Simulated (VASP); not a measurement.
Level of theory: r2SCAN meta-GGA, VASP's PBE PAW potentials (set 64) (plane waves; VASP).

A VASP calculation is set up with these files.

POSCAR:
```
AlGa3N4
1
    5.1455958265     0.0000000000     0.0001066505
    0.0000000000     3.1666099475     0.0000000000
   -0.0035978021     0.0000000000     5.4840546369
Al Ga N
1 3 4
Direct
  0.0004963234   0.5000000000   0.6672631053
  0.4991399762   0.5000000000   0.3350789103
  0.4991293755   0.0000000000   0.8314675269
  0.9997871309   0.0000000000   0.1661732967
  0.1192456886   0.5000000000   0.3411728954
  0.1169451206   0.0000000000   0.8253842120
  0.6202356697   0.0000000000   0.1661632999
  0.6324207150   0.5000000000   0.6672967536
```

**INCAR**
```
ENCUT = 520   ! plane-wave cut-off (eV)
LMAXMIX = 4
LCHARG = .FALSE.
LWAVE = .FALSE.
ISMEAR = 0   ! Gaussian
EDIFF = 1E-6   ! SCF stop (eV)
ALGO = Normal   ! blocked Davidson
ISIF = 3   ! ions, shape and volume
SIGMA = 0.05   ! width (eV)
EDIFFG = -0.02
NELM = 100   ! most electronic steps
METAGGA = R2SCAN
IBRION = 2   ! conjugate gradients
LMIXTAU = .TRUE.
LASPH = .TRUE.   ! aspherical one-centre terms
NSW = 60   ! most ionic steps
PREC = Accurate
SYSTEM = AlGa3N4
LREAL = .FALSE.   ! projection in real space or not
```

File KPOINTS:
```
Automatic mesh
0
Gamma
4 6 4
0 0 0
```

POTCAR, in this order: Al Ga_d N (PBE.64 set). Program: vasp_std.

Task: What does the run give for the energy per atom (σ→0), volume per atom, band gap (on the k-mesh)?

Result: 
```json
{
 "energy per atom (σ→0)": "-10.616 eV/atom",
 "band gap (on the k-mesh)": "2.85 eV",
 "volume_per_atom": "11.17 Å³/atom"
}
```

**OSZICAR**
```
...
       N       E                     dE             d eps       ncg     rms          rms(c)
DAV:   1    -0.849285745141E+02   -0.24940E-04   -0.82438E-03  3964   0.750E-01    0.511E-02
DAV:   2    -0.849285674492E+02    0.70649E-05   -0.50876E-04  4111   0.279E-01    0.234E-02
DAV:   3    -0.849285557476E+02    0.11702E-04   -0.59424E-05  4924   0.950E-02    0.854E-03
DAV:   4    -0.849285555772E+02    0.17038E-06   -0.15029E-05  3987   0.369E-02    0.230E-03
DAV:   5    -0.849285566109E+02   -0.10337E-05   -0.37034E-06  3017   0.241E-02    0.154E-03
DAV:   6    -0.849285574944E+02   -0.88345E-06   -0.72486E-07  1982   0.103E-02
   2 F= -.84928557E+02 E0= -.84928557E+02  d E =-.735211E-05
```

The structure comes from a computed database's AlGa3N4 entry (Pm); how it stands against other phases isn't given here. This run relaxes it. Symmetry was kept, so distortions that lower it aren't found. The start is the result of an earlier pass.
